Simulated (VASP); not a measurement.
# RbTeO3 (Pm-3m) in VASP: a series of runs

RbTeO3 is run at these levels: PBEsol; tasks: single point, relaxation of cell and atoms.

Program: VASP 6.6.1. These are calculated values, not measurements. Logs are shortened: lines on timing, memory, paths and dates and some standing lists are left out, and cuts for length are marked.

## Step 1: The cell of the first run

The structure is cubic, space group Pm-3m (No. 221). The conventional cell has a = 4.144 Å, b = 4.144 Å, c = 4.144 Å, α = 90.00°, β = 90.00°, γ = 90.00°. Rb (site symmetry m-3m) has 12 O at 2.93 Å and 8 Te at 3.59 Å within 3.9 Å. Te (site symmetry m-3m) has 6 O at 2.07 Å within 2.7 Å. O (site symmetry 4/mmm) has 2 Te at 2.07 Å within 2.7 Å.

## Step 2: Single point, PBEsol

Contents of INCAR:

```
ALGO     = Normal         # electronic algorithm
EDIFF    = 1E-6           # SCF threshold, eV
ENCUT    = 520            # plane-wave cutoff, eV
GGA      = PS             # functional
ISIF     = 2              # what is computed and relaxed
ISMEAR   = -1             # smearing method
LASPH    = True           # aspherical terms in the spheres
LCHARG   = True           # write CHGCAR
LELF     = True           # ELF
LREAL    = False          # projectors in reciprocal space
LVHAR    = True         
LWAVE    = False          # write WAVECAR
NBANDS   = 24             # bands
NELM     = 60             # most SCF steps
PREC     = Accurate       # precision mode
SIGMA    = 0.05           # smearing width, eV
```

Contents of KPOINTS:

```
k-points
0
Gamma
  5 5 5
```

Contents of POSCAR:

```
RbTeO3
1.0
    4.1444713192      0.0000000000      0.0000000000
    0.0000000000      4.1444713192      0.0000000000
    0.0000000000      0.0000000000      4.1444713192
Rb Te O
1 1 3
Direct
    0.0000000000      0.0000000000      0.0000000000
    0.5000000000      0.5000000000      0.5000000000
    0.5000000000      0.5000000000      0.0000000000
    0.0000000000      0.5000000000      0.5000000000
    0.5000000000      0.0000000000      0.5000000000
```

Potentials or basis: VASP PAW PBE potentials, release 64 (Rb_sv, Te, O).

On the command line:

```
$ cat potpaw_PBE.64/Rb_sv/POTCAR potpaw_PBE.64/Te/POTCAR potpaw_PBE.64/O/POTCAR > POTCAR
$ mpirun -np 1 vasp_std > vasp.out
```

OUTCAR:

```text
EDIFF = 1E-6
   ENCUT = 520
   GGA = PS
   ISIF = 2
   ISMEAR = -1
   LASPH = True
   LREAL = False
   NELM = 60
   PREC = Accurate

 ion  position               nearest neighbor table
   1  0.000  0.000  0.000-   3 2.93   4 2.93   5 2.93   4 2.93   5 2.93   3 2.93   4 2.93   4 2.93
                             3 2.93   5 2.93   5 2.93   3 2.93   2 3.59   2 3.59   2 3.59   2 3.59
   2  0.500  0.500  0.500-   3 2.07   4 2.07   5 2.07   3 2.07   5 2.07   4 2.07   1 3.59   1 3.59
                             1 3.59   1 3.59   1 3.59   1 3.59   1 3.59   1 3.59
   3  0.500  0.500  0.000-   2 2.07   2 2.07   1 2.93   1 2.93   1 2.93   1 2.93
   4  0.000  0.500  0.500-   2 2.07   2 2.07   1 2.93   1 2.93   1 2.93   1 2.93
   5  0.500  0.000  0.500-   2 2.07   2 2.07   1 2.93   1 2.93   1 2.93   1 2.93

  LATTYP: Found a simple cubic cell.
 ALAT       =     4.1444713192

  Lattice vectors:

 A1 = (   4.1444713192,   0.0000000000,   0.0000000000)
 A2 = (   0.0000000000,   4.1444713192,   0.0000000000)
 A3 = (   0.0000000000,   0.0000000000,   4.1444713192)

Analysis of symmetry for initial positions (statically):
=====================================================================
 Subroutine PRICEL returns:
 Original cell was already a primitive cell.

 Routine SETGRP: Setting up the symmetry group for a
 simple cubic supercell.

 Subroutine GETGRP returns: Found 48 space group operations
 (whereof 48 operations were pure point group operations)
 out of a pool of 48 trial point group operations.

The static configuration has the point symmetry O_h .

Analysis of symmetry for dynamics (positions and initial velocities):
=====================================================================
 Subroutine PRICEL returns:
 Original cell was already a primitive cell.

 Routine SETGRP: Setting up the symmetry group for a
 simple cubic supercell.

 Subroutine GETGRP returns: Found 48 space group operations
 (whereof 48 operations were pure point group operations)
 out of a pool of 48 trial point group operations.

The dynamic configuration has the point symmetry O_h .

 Subroutine INISYM returns: Found 48 space group operations
 (whereof 48 operations are pure point group operations),
 and found     1 'primitive' translations

----------------------------------------------------------------------------------------

                                     Primitive cell

  volume of cell :      71.1881

  direct lattice vectors                    reciprocal lattice vectors
     4.144471319  0.000000000  0.000000000     0.241285299  0.000000000  0.000000000
     0.000000000  4.144471319  0.000000000     0.000000000  0.241285299  0.000000000
     0.000000000  0.000000000  4.144471319     0.000000000  0.000000000  0.241285299

  length of vectors
     4.144471319  4.144471319  4.144471319     0.241285299  0.241285299  0.241285299

  position of ions in fractional coordinates (direct lattice)
     0.000000000  0.000000000  0.000000000
     0.500000000  0.500000000  0.500000000
     0.500000000  0.500000000  0.000000000
     0.000000000  0.500000000  0.500000000
     0.500000000  0.000000000  0.500000000

  ion indices of the primitive-cell ions
   primitive index   ion index
                 1           1
                 2           2
                 3           3
                 4           4
                 5           5

----------------------------------------------------------------------------------------

 KPOINTS: k-points

Automatic generation of k-mesh.
 Grid dimensions read from file:
 generate k-points for:    5    5    5

 Generating k-lattice:

  Cartesian coordinates                     Fractional coordinates (reciprocal lattice)
     0.048257060  0.000000000  0.000000000     0.200000000  0.000000000  0.000000000
     0.000000000  0.048257060  0.000000000     0.000000000  0.200000000  0.000000000
     0.000000000  0.000000000  0.048257060     0.000000000  0.000000000  0.200000000

  Length of vectors
     0.048257060  0.048257060  0.048257060

  Shift w.r.t. Gamma in fractional coordinates (k-lattice)
     0.000000000  0.000000000  0.000000000

 Subroutine IBZKPT returns following result:
 ===========================================

 Found     10 irreducible k-points:

 Following reciprocal coordinates:
            Coordinates               Weight
  0.000000  0.000000  0.000000      1.000000
  0.200000  0.000000  0.000000      6.000000
  0.400000  0.000000  0.000000      6.000000
  0.200000  0.200000  0.000000     12.000000
  0.400000  0.200000  0.000000     24.000000
  0.400000  0.400000  0.000000     12.000000
  0.200000  0.200000  0.200000      8.000000
  0.400000  0.200000  0.200000     24.000000
  0.400000  0.400000  0.200000     24.000000
  0.400000  0.400000  0.400000      8.000000
   k-points           NKPTS =     10   k-points in BZ     NKDIM =     10   number of bands    NBANDS=     24
   number of dos      NEDOS =    301   number of ions     NIONS =      5
   total plane-waves  NPLWV =  32768
   dimension x,y,z NGX =    32 NGY =   32 NGZ =   32
   dimension x,y,z NGXF=    64 NGYF=   64 NGZF=   64
   ions per type =               1   1   3
   NGX,Y,Z   is equivalent  to a cutoff of  12.84, 12.84, 12.84 a.u.
   NGXF,Y,Z  is equivalent  to a cutoff of  25.67, 25.67, 25.67 a.u.
 SYSTEM =  unknown system
   PREC   = accura    normal or accurate (medium, high low for compatibility)
   ISTART =      0    job   : 0-new  1-cont  2-samecut
   ICHARG =      2    charge: 1-file 2-atom 10-const
   ISPIN  =      1    spin polarized calculation?
   LNONCOLLINEAR =      F non collinear calculations
   LSORBIT =      F    spin-orbit coupling
   LASPH  =      T    aspherical Exc in radial PAW
   ENCUT  =  520.0 eV  38.22 Ry    6.18 a.u.   7.71  7.71  7.71*2*pi/ulx,y,z
   NELM   =     60;   NELMIN=  2; NELMDL= -5     # of ELM steps
   EDIFF  = 0.1E-05   stopping-criterion for ELM
   LREAL  =      F    real-space projection
   EDIFFG = 0.1E-04   stopping-criterion for IOM
   NSW    =      0    number of steps for IOM
   IBRION =     -1    ionic relax: 0-MD 1-quasi-New 2-CG
   NFREE  =      0    steps in history (QN), initial steepest desc. (CG)
   ISIF   =      2    stress and relaxation
   ISYM   =      2    0-nonsym 1-usesym 2-fastsym
   POTIM  = 0.5000    time-step for ionic-motion
   TEBEG  =    0.0;   TEEND  =   0.0 temperature during run
   PSTRESS=    0.0 pullay stress
   NELECT =      33.0000    total number of electrons
   NUPDOWN=      -1.0000    fix difference up-down
   EMIN   =  10.00;   EMAX   =-10.00  energy-range for DOS
   EFERMI =   0.00;   METHOD = LEGACY
   ISMEAR =    -1;   SIGMA  =   0.05  broadening in eV -4-tet -1-fermi 0-gaus
   EFERMI_NEDOS =   21; number of points for ismear=-14 and -15
   IALGO  =     38    algorithm
   IMIX   =      4    mixing-type and parameters
     AMIX     =   0.40;   BMIX     =  1.00
     AMIX_MAG =   1.60;   BMIX_MAG =  1.00
  volume/ion in A,a.u.               =      14.24        96.08
  Fermi-wavevector in a.u.,A,eV,Ry     =   1.267001  2.394285 21.841322  1.605292
  Thomas-Fermi vector in A             =   2.400172
   LORBIT       =      0    0 simple, 1 ext, 2 COOP (PROOUT), +10 PAW based schemes
   GGA     = PS    functional components
   LHFCALC =     F    Hartree Fock is set to
   AEXX    =    0.0000 exact exchange contribution
   IVDW    =     0    specifies the selected vdW correction
   LEPSILON=     F    determine dielectric tensor
   LRPA    =     F    only Hartree local field effects (RPA)
 non-spin polarized calculation
  energy-cutoff  :      520.00
  volume of cell :       71.19
 maximum number of plane-waves:      1935
 NGX is ok and might be reduce to    32
   NGX = 15   NGY = 15   NGZ = 15

 number of electron      33.0000013 magnetization

 Free energy of the ion-electron system (eV)
  ---------------------------------------------------
  ext. energy  EPLUGINS =         0.00000000
  ---------------------------------------------------
  free energy    TOTEN  =       -26.42136796 eV

  energy without entropy =      -26.40217367  energy(sigma->0) =      -26.41177082

 E-fermi :   4.1508     XC(G=0): -10.7480

 val. band max:        4.0485020491   @ k =   0.4000   0.2000   0.0000
 cond. band min:       4.1831472797   @ k =   0.4000   0.2000   0.2000
 fundamental gap:      0.1346452306
 Fermi energy:         4.1508006972

 k-point     1 :       0.0000    0.0000    0.0000
  band No.  band energies     occupation
      1     -20.2092      2.00000
      2     -15.4620      2.00000
      3     -12.6983      2.00000
      4     -12.6983      2.00000
      5      -4.7937      2.00000
      6      -4.7937      2.00000
[... 16 lines left out ...]
     23      12.2936      0.00000
     24      13.0000      0.00000

 k-point     2 :       0.2000    0.0000    0.0000
  band No.  band energies     occupation
      1     -20.1873      2.00000
      2     -15.3403      2.00000
      3     -12.9755      2.00000
      4     -12.6921      2.00000
      5      -4.7892      2.00000
      6      -4.6613      2.00000
[... 16 lines left out ...]
     23      12.1075      0.00000
     24      12.5892      0.00000

 k-point     3 :       0.4000    0.0000    0.0000
  band No.  band energies     occupation
      1     -20.1515      2.00000
      2     -15.0685      2.00000
      3     -13.4891      2.00000
      4     -12.6818      2.00000
      5      -5.2371      2.00000
      6      -4.3881      2.00000
[... 16 lines left out ...]
     23      13.4529      0.00000
     24      13.9020      0.00000
[... 136 lines left out ...]
 k-point     9 :       0.4000    0.4000    0.2000
  band No.  band energies     occupation
      1     -20.1054      2.00000
      2     -14.2905      2.00000
      3     -13.5556      2.00000
      4     -13.3937      2.00000
      5      -8.1456      2.00000
      6      -4.6506      2.00000
[... 16 lines left out ...]
     23      14.0882      0.00000
     24      14.5429      0.00000

 k-point    10 :       0.4000    0.4000    0.4000
  band No.  band energies     occupation
      1     -20.0900      2.00000
      2     -13.9205      2.00000
      3     -13.5253      2.00000
      4     -13.5253      2.00000
      5      -9.2381      2.00000
      6      -4.8140      2.00000
[... 16 lines left out ...]
     23      14.2018      0.00000
     24      14.4935      0.00000

------------------------ aborting loop because EDIFF is reached ----------------------------------------

  FORCE on cell =-STRESS in cart. coord.  units (eV):
  Direction    XX          YY          ZZ          XY          YZ          ZX
  --------------------------------------------------------------------------------------
  -------------------------------------------------------------------------------------
  Total       -0.8955040     -0.8955040     -0.8955040      0.0000000     -0.0000000      0.0000000
  in kB      -20.1544393    -20.1544393    -20.1544393      0.0000000     -0.0000000      0.0000000
  external PRESSURE =     -20.1544393 kB  Pullay stress =       0.0000000 kB

 VOLUME and BASIS-vectors are now :
 -----------------------------------------------------------------------------
  energy-cutoff  :      520.00
  volume of cell :       71.19
      direct lattice vectors                 reciprocal lattice vectors
     4.144471319  0.000000000  0.000000000     0.241285299  0.000000000  0.000000000
     0.000000000  4.144471319  0.000000000     0.000000000  0.241285299  0.000000000
     0.000000000  0.000000000  4.144471319     0.000000000  0.000000000  0.241285299

 POSITION                                       TOTAL-FORCE (eV/Angst)
 -----------------------------------------------------------------------------------
      0.00000      0.00000      0.00000         0.000000      0.000000      0.000000
      2.07224      2.07224      2.07224         0.000000      0.000000      0.000000
      2.07224      2.07224      0.00000         0.000000      0.000000      0.000000
      0.00000      2.07224      2.07224         0.000000      0.000000      0.000000
      2.07224      0.00000      2.07224         0.000000      0.000000      0.000000
 -----------------------------------------------------------------------------------
    total drift:                                0.000000     -0.000000     -0.000000

  FREE ENERGIE OF THE ION-ELECTRON SYSTEM (eV)
  ---------------------------------------------------
  free  energy   TOTEN  =       -26.4213679646 eV

  energy  without entropy=      -26.4021736744  energy(sigma->0) =      -26.41177082
```

It took 34 s on 1 thread of Intel Xeon Platinum 8259CL at 2.50GHz (Skylake/Cascade Lake), shared host; peak memory 0.18 GiB.

What came out:

```
Free energy : -26.4214 eV
Pressure    : -2.0 GPa
```

Levels at points of the mesh, in eV from the Fermi level:
```
           k point  band 13  band 14  band 15  band 16  band 17  band 18  band 19  band 20  band 21  band 22
(0.00, 0.00, 0.00)    -1.80    -1.80    -1.57    -1.57    -1.57     6.58     6.89     6.89     8.14     8.14
```

Caveat: the PAW data sets were made with another functional, which shifts forces and pressure a little; spin-orbit coupling is left out, which moves the levels of the heavy elements; an odd number of electrons without spin polarisation forces a metal; a magnetic or distorted state may lie lower.

## Step 3: Relaxation of cell and atoms, PBEsol

This run uses another cell than the first one, of 18.35 Å³/atom, 1.289 times its volume.

Contents of INCAR:

```
SYSTEM = RbTeO3
PREC = Accurate ; ENCUT = 600
EDIFF = 1E-6 ; ISMEAR = -1
SIGMA = 0.05 ; LREAL = .FALSE.
LASPH = .TRUE. ; NELM = 80
ALGO = Normal ; ISIF = 3
LWAVE = .FALSE. ; LCHARG = .FALSE.
GGA = PS ; IBRION = 2
NSW = 60 ; EDIFFG = -0.03
```

Contents of KPOINTS:

```
Automatic mesh
0
G
  5 5 5
  0 0 0
```

POSCAR, as its differences from that of step 2:

```diff
@@ -2,5 +2,5 @@
 1.0
-    4.1444713192      0.0000000000      0.0000000000
-    0.0000000000      4.1444713192      0.0000000000
-    0.0000000000      0.0000000000      4.1444713192
+    4.5100000000      0.0000000000      0.0000000000
+    0.0000000000      4.5100000000      0.0000000000
+    0.0000000000      0.0000000000      4.5100000000
 Rb Te O
```

Potentials or basis: VASP PAW PBE potentials, release 64 (Rb_sv, Te, O).

On the command line:

```
$ cat potpaw_PBE.64/Rb_sv/POTCAR potpaw_PBE.64/Te/POTCAR potpaw_PBE.64/O/POTCAR > POTCAR
$ mpirun -np 1 vasp_std > vasp.out
```

Wall time 79 s (1 thread of Intel Xeon Platinum 8259CL at 2.50GHz (Skylake/Cascade Lake), shared host); peak memory 0.23 GiB.

Results (log left out):

| Property | Result |
| --- | --- |
| Free energy | -26.4698 eV |
| Relaxed volume | 14.00 Å³/atom |
| Relaxed cell | a = 4.122 Å, b = 4.122 Å, c = 4.122 Å, α = 90.00°, β = 90.00°, γ = 90.00° |
| Space group after relaxing (to 0.05 Å) | Pm-3m (No. 221) |
| Energy gained by relaxing | 312.9 meV/atom |
| Ionic steps | 3 |
| Pressure after relaxing | 0.0 GPa |

Step by step:
```tsv
step	energy change (eV)	largest force (eV/Å)	pressure (GPa)	volume (Å³)
1	0.0000	0.0000	-16.68	91.73
2	-1.5526	0.0000	2.90	68.64
3	-1.5647	0.0000	0.00	70.01
```

Final structure:
```yaml
crystal:
  lattice:
    - [4.12156, 0.00000, 0.00000]
    - [0.00000, 4.12156, 0.00000]
    - [0.00000, 0.00000, 4.12156]
  atoms:
    - { symbol: Rb, position: [0.00000, 0.00000, 0.00000] }
    - { symbol: Te, position: [0.50000, 0.50000, 0.50000] }
    - { symbol: O, position: [0.50000, 0.50000, 0.00000] }
    - { symbol: O, position: [0.00000, 0.50000, 0.50000] }
    - { symbol: O, position: [0.50000, 0.00000, 0.50000] }
```

Levels at points of the mesh, in eV from the Fermi level:
| k point | band 13 | band 14 | band 15 | band 16 | band 17 | band 18 | band 19 | band 20 |
| --- | --- | --- | --- | --- | --- | --- | --- | --- |
| (0.00, 0.00, 0.00) | -1.96 | -1.96 | -1.70 | -1.70 | -1.70 | 6.56 | 6.77 | 6.77 |

Caveat: the volume moved by over 15 % at a fixed basis, so the end points are rough; the PAW data sets were made with another functional, which shifts forces and pressure a little; spin-orbit coupling is left out, which moves the levels of the heavy elements; an odd number of electrons without spin polarisation forces a metal; a magnetic or distorted state may lie lower.
